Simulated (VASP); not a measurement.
# Lu2AsP (R-3m) in VASP: single point with PBE

Aim: the single point of Lu2AsP with PBE.

All numbers are computed with VASP 6.6.1; they aren't measurements. Logs are shortened: lines on timing, memory, paths and dates and some standing lists are left out, and cuts for length are marked.

### Step 1. The cell of the first run

Symmetry: R-3m, No. 166, trigonal system. Conventional cell: a = 3.958 Å, b = 3.958 Å, c = 19.393 Å, α = 90.00°, β = 90.00°, γ = 120.00°. Within 3.7 Å of P (site symmetry -3m) lie 6 Lu at 2.77 Å. As (site symmetry -3m) has 6 Lu at 2.82 Å within 3.7 Å. Lu (site symmetry 3m) has 3 P at 2.77 Å and 3 As at 2.82 Å within 3.7 Å.

### Step 2. Single point, PBE

INCAR reads:

```
SYSTEM = Lu2AsP
  PREC = Accurate
  ENCUT = 520
  EDIFF = 1E-6
  ISMEAR = -1
  SIGMA = 0.02
  LREAL = .False.
  LASPH = .True.
  NELM = 60
  ALGO = Normal
  ISIF = 2
  LWAVE = .False.
  LCHARG = .False.
  GGA = PE
  NBANDS = 38
```

KPOINTS reads:

```
Automatic mesh
0
Gamma
  6 6 6
  0 0 0
```

POSCAR reads:

```
Lu2AsP
1.0
    1.9790096187      1.1425817361      6.4642861710
   -1.9790096187      1.1425817361      6.4642861710
    0.0000000000     -2.2851634722      6.4642861710
P As Lu
1 1 2
Direct
    1.0000000000      0.0000000000      0.0000000000
    0.5000000000      0.5000000000      0.5000000000
    0.2521726356      0.2521726356      0.2521726356
    0.7478273644      0.7478273644      0.7478273644
```

Potentials or basis: VASP PAW PBE potentials, release 64 (P, As, Lu).

On the command line:

```
cat potpaw_PBE.64/P/POTCAR potpaw_PBE.64/As/POTCAR potpaw_PBE.64/Lu/POTCAR > POTCAR
mpirun -np 1 vasp_std > vasp.out
```

OUTCAR:

```text
SYSTEM = Lu2AsP
   PREC = Accurate
   ENCUT = 520
   EDIFF = 1E-6
   ISMEAR = -1
   LREAL = .False.
   LASPH = .True.
   NELM = 60
   ISIF = 2
   GGA = PE

 ion  position               nearest neighbor table
   1  0.000  0.000  0.000-   4 2.77   4 2.77   3 2.77   3 2.77   4 2.77   3 2.77
   2  0.500  0.500  0.500-   3 2.82   3 2.82   4 2.82   4 2.82   3 2.82   4 2.82
   3  0.252  0.252  0.252-   1 2.77   1 2.77   1 2.77   2 2.82   2 2.82   2 2.82
   4  0.748  0.748  0.748-   1 2.77   1 2.77   1 2.77   2 2.82   2 2.82   2 2.82

  LATTYP: Found a trigonal (rhomboedric) cell.
 ALAT       =     6.8563086129
 COS(alpha) =     0.8333731092

  Lattice vectors:

 A1 = (   1.9790096187,   1.1425817361,   6.4642861710)
 A2 = (  -1.9790096187,   1.1425817361,   6.4642861710)
 A3 = (   0.0000000000,  -2.2851634722,   6.4642861710)

Analysis of symmetry for initial positions (statically):
=====================================================================
 Subroutine PRICEL returns:
 Original cell was already a primitive cell.

 Routine SETGRP: Setting up the symmetry group for a
 trigonal (rhombohedral) supercell.

 Subroutine GETGRP returns: Found 12 space group operations
 (whereof 12 operations were pure point group operations)
 out of a pool of 12 trial point group operations.

The static configuration has the point symmetry D_3d.

Analysis of symmetry for dynamics (positions and initial velocities):
=====================================================================
 Subroutine PRICEL returns:
 Original cell was already a primitive cell.

 Routine SETGRP: Setting up the symmetry group for a
 trigonal (rhombohedral) supercell.

 Subroutine GETGRP returns: Found 12 space group operations
 (whereof 12 operations were pure point group operations)
 out of a pool of 12 trial point group operations.

The dynamic configuration has the point symmetry D_3d.

 Subroutine INISYM returns: Found 12 space group operations
 (whereof 12 operations are pure point group operations),
 and found     1 'primitive' translations

----------------------------------------------------------------------------------------

                                     Primitive cell

  volume of cell :      87.7015

  direct lattice vectors                    reciprocal lattice vectors
     1.979009619  1.142581736  6.464286171     0.252651627  0.145868485  0.051565374
    -1.979009619  1.142581736  6.464286171    -0.252651627  0.145868485  0.051565374
     0.000000000 -2.285163472  6.464286171     0.000000000 -0.291736970  0.051565374

  length of vectors
     6.856308613  6.856308613  6.856308613     0.296259088  0.296259088  0.296259088

  position of ions in fractional coordinates (direct lattice)
     0.000000000  0.000000000  0.000000000
     0.500000000  0.500000000  0.500000000
     0.252172636  0.252172636  0.252172636
     0.747827364  0.747827364  0.747827364

  ion indices of the primitive-cell ions
   primitive index   ion index
                 1           1
                 2           2
                 3           3
                 4           4

----------------------------------------------------------------------------------------

 KPOINTS: Automatic mesh

Automatic generation of k-mesh.
 Grid dimensions read from file:
 generate k-points for:    6    6    6

 Generating k-lattice:

  Cartesian coordinates                     Fractional coordinates (reciprocal lattice)
     0.042108604  0.024311414  0.008594229     0.166666667 -0.000000000  0.000000000
    -0.042108604  0.024311414  0.008594229    -0.000000000  0.166666667  0.000000000
     0.000000000 -0.048622828  0.008594229     0.000000000  0.000000000  0.166666667

  Length of vectors
     0.049376515  0.049376515  0.049376515

  Shift w.r.t. Gamma in fractional coordinates (k-lattice)
     0.000000000  0.000000000  0.000000000

 Subroutine IBZKPT returns following result:
 ===========================================

 Found     32 irreducible k-points:

 Following reciprocal coordinates:
            Coordinates               Weight
  0.000000  0.000000  0.000000      1.000000
  0.166667 -0.000000  0.000000      6.000000
  0.333333  0.000000  0.000000      6.000000
  0.500000  0.000000  0.000000      3.000000
  0.166667  0.166667  0.000000      6.000000
  0.333333  0.166667 -0.000000     12.000000
[... 16 lines left out ...]
  0.500000  0.500000  0.166667      6.000000
 -0.333333  0.500000  0.166667     12.000000
 [... further k-points ...]
   k-points           NKPTS =     32   k-points in BZ     NKDIM =     32   number of bands    NBANDS=     38
   number of dos      NEDOS =    301   number of ions     NIONS =      4
   total plane-waves  NPLWV = 157464
   dimension x,y,z NGX =    54 NGY =   54 NGZ =   54
   dimension x,y,z NGXF=   108 NGYF=  108 NGZF=  108
   ions per type =               1   1   2
   NGX,Y,Z   is equivalent  to a cutoff of  13.09, 13.09, 13.09 a.u.
   NGXF,Y,Z  is equivalent  to a cutoff of  26.19, 26.19, 26.19 a.u.
 SYSTEM =  Lu2AsP
   PREC   = accura    normal or accurate (medium, high low for compatibility)
   ISTART =      0    job   : 0-new  1-cont  2-samecut
   ICHARG =      2    charge: 1-file 2-atom 10-const
   ISPIN  =      1    spin polarized calculation?
   LNONCOLLINEAR =      F non collinear calculations
   LSORBIT =      F    spin-orbit coupling
   LASPH  =      T    aspherical Exc in radial PAW
   ENCUT  =  520.0 eV  38.22 Ry    6.18 a.u.  12.75 12.75 12.75*2*pi/ulx,y,z
   NELM   =     60;   NELMIN=  2; NELMDL= -5     # of ELM steps
   EDIFF  = 0.1E-05   stopping-criterion for ELM
   LREAL  =      F    real-space projection
   EDIFFG = 0.1E-04   stopping-criterion for IOM
   NSW    =      0    number of steps for IOM
   IBRION =     -1    ionic relax: 0-MD 1-quasi-New 2-CG
   NFREE  =      0    steps in history (QN), initial steepest desc. (CG)
   ISIF   =      2    stress and relaxation
   ISYM   =      2    0-nonsym 1-usesym 2-fastsym
   POTIM  = 0.5000    time-step for ionic-motion
   TEBEG  =    0.0;   TEEND  =   0.0 temperature during run
   PSTRESS=    0.0 pullay stress
   NELECT =      60.0000    total number of electrons
   NUPDOWN=      -1.0000    fix difference up-down
   EMIN   =  10.00;   EMAX   =-10.00  energy-range for DOS
   EFERMI =   0.00;   METHOD = LEGACY
   ISMEAR =    -1;   SIGMA  =   0.02  broadening in eV -4-tet -1-fermi 0-gaus
   EFERMI_NEDOS =   21; number of points for ismear=-14 and -15
   IALGO  =     38    algorithm
   IMIX   =      4    mixing-type and parameters
     AMIX     =   0.40;   BMIX     =  1.00
     AMIX_MAG =   1.60;   BMIX_MAG =  1.00
  volume/ion in A,a.u.               =      21.93       147.96
  Fermi-wavevector in a.u.,A,eV,Ry     =   1.442524  2.725974 28.312012  2.080874
  Thomas-Fermi vector in A             =   2.561034
   LORBIT       =      0    0 simple, 1 ext, 2 COOP (PROOUT), +10 PAW based schemes
   GGA     = PE    functional components
   LHFCALC =     F    Hartree Fock is set to
   AEXX    =    0.0000 exact exchange contribution
   IVDW    =     0    specifies the selected vdW correction
   LEPSILON=     F    determine dielectric tensor
   LRPA    =     F    only Hartree local field effects (RPA)
 non-spin polarized calculation
  energy-cutoff  :      520.00
  volume of cell :       87.70
 maximum number of plane-waves:      2413
 NGX is ok and might be reduce to    54
   NGX = 25   NGY = 25   NGZ = 25

 number of electron      60.0000001 magnetization

 Free energy of the ion-electron system (eV)
  ---------------------------------------------------
  ext. energy  EPLUGINS =         0.00000000
  ---------------------------------------------------
  free energy    TOTEN  =       -25.05587202 eV

  energy without entropy =      -25.05513028  energy(sigma->0) =      -25.05550115

 E-fermi :   3.8138     XC(G=0): -10.8762

 val. band max:        3.7994822658   @ k =  -0.3333   0.3333   0.3333
 cond. band min:       3.9652695231   @ k =  -0.3333  -0.3333   0.1667
 fundamental gap:      0.1657872573
 Fermi energy:         3.8137535011

 k-point     1 :       0.0000    0.0000    0.0000
  band No.  band energies     occupation
      1     -51.9549      2.00000
      2     -51.9503      2.00000
      3     -22.7499      2.00000
      4     -22.6017      2.00000
      5     -22.6017      2.00000
      6     -22.5892      2.00000
[... 30 lines left out ...]
     37       7.9091      0.00000
     38       8.4202      0.00000

 k-point     2 :       0.1667   -0.0000    0.0000
  band No.  band energies     occupation
      1     -51.9539      2.00000
      2     -51.9499      2.00000
      3     -22.7330      2.00000
      4     -22.6298      2.00000
      5     -22.6175      2.00000
      6     -22.6076      2.00000
[... 30 lines left out ...]
     37       7.8348      0.00000
     38       8.1631      0.00000

 k-point     3 :       0.3333    0.0000    0.0000
  band No.  band energies     occupation
      1     -51.9515      2.00000
      2     -51.9492      2.00000
      3     -22.6956      2.00000
      4     -22.6832      2.00000
      5     -22.6780      2.00000
      6     -22.6188      2.00000
[... 30 lines left out ...]
     37       8.7571      0.00000
     38       8.9429      0.00000

 k-point     4 :       0.5000    0.0000    0.0000
  band No.  band energies     occupation
      1     -51.9498      2.00000
      2     -51.9495      2.00000
      3     -22.7153      2.00000
      4     -22.7089      2.00000
      5     -22.6489      2.00000
      6     -22.6417      2.00000
[... 30 lines left out ...]
     37       9.3641      0.00000
     38       9.4266      0.00000
[... 703 lines left out ...]
      4     -22.7016      2.00000
      5     -22.6612      2.00000
      6     -22.6437      2.00000
[... 30 lines left out ...]
     37       9.2457      0.00000
     38       9.3461      0.00000

 k-point    23 :       0.5000    0.5000    0.1667
  band No.  band energies     occupation
      1     -51.9511      2.00000
      2     -51.9497      2.00000
      3     -22.7159      2.00000
      4     -22.7051      2.00000
      5     -22.6364      2.00000
      6     -22.6309      2.00000
[... 30 lines left out ...]
     37       9.2910      0.00000
     38       9.3267      0.00000

 k-point    24 :      -0.3333    0.5000    0.1667
  band No.  band energies     occupation
      1     -51.9501      2.00000
      2     -51.9492      2.00000
      3     -22.7276      2.00000
      4     -22.7094      2.00000
      5     -22.6499      2.00000
      6     -22.6327      2.00000
[... 30 lines left out ...]
     37       9.1133      0.00000
     38       9.4104      0.00000

 [... further k-points ...]

------------------------ aborting loop because EDIFF is reached ----------------------------------------

  FORCE on cell =-STRESS in cart. coord.  units (eV):
  Direction    XX          YY          ZZ          XY          YZ          ZX
  --------------------------------------------------------------------------------------
  -------------------------------------------------------------------------------------
  Total        0.4674416      0.4674416      0.4795421     -0.0000000     -0.0000000      0.0000000
  in kB        8.5394697      8.5394697      8.7605280     -0.0000000     -0.0000000      0.0000000
  external PRESSURE =       8.6131558 kB  Pullay stress =       0.0000000 kB

 VOLUME and BASIS-vectors are now :
 -----------------------------------------------------------------------------
  energy-cutoff  :      520.00
  volume of cell :       87.70
      direct lattice vectors                 reciprocal lattice vectors
     1.979009619  1.142581736  6.464286171     0.252651627  0.145868485  0.051565374
    -1.979009619  1.142581736  6.464286171    -0.252651627  0.145868485  0.051565374
     0.000000000 -2.285163472  6.464286171     0.000000000 -0.291736970  0.051565374

 POSITION                                       TOTAL-FORCE (eV/Angst)
 -----------------------------------------------------------------------------------
      0.00000      0.00000      0.00000         0.000000     -0.000000      0.000000
      0.00000      0.00000      9.69643        -0.000000     -0.000000      0.000000
      0.00000      0.00000      4.89035         0.000000     -0.000000      0.101363
      0.00000      0.00000     14.50251         0.000000      0.000000     -0.101363
 -----------------------------------------------------------------------------------
    total drift:                                0.000000      0.000000     -0.000000

  FREE ENERGIE OF THE ION-ELECTRON SYSTEM (eV)
  ---------------------------------------------------
  free  energy   TOTEN  =       -25.0558720215 eV

  energy  without entropy=      -25.0551302779  energy(sigma->0) =      -25.05550115
```

It took 4.3 min on 1 thread of Oxide Virtual Turin-like, shared host; peak memory 0.44 GiB.

What came out:

```
Free energy            : -25.0559 eV
Pressure               : 0.9 GPa
Largest force          : 0.101 eV/Å
Band gap on the k mesh : zero (band 30 reaches 4.57 eV, above the bottom of band 31 at 3.40 eV)
```

Forces in eV/Å, atoms in the order of the input:
```
P    0.000  0.000  0.000
As   0.000  0.000  0.000
Lu   0.000  0.000  0.101
Lu   0.000  0.000 -0.101
```

Caveat: spin-orbit coupling is left out, which moves the levels of the heavy elements.
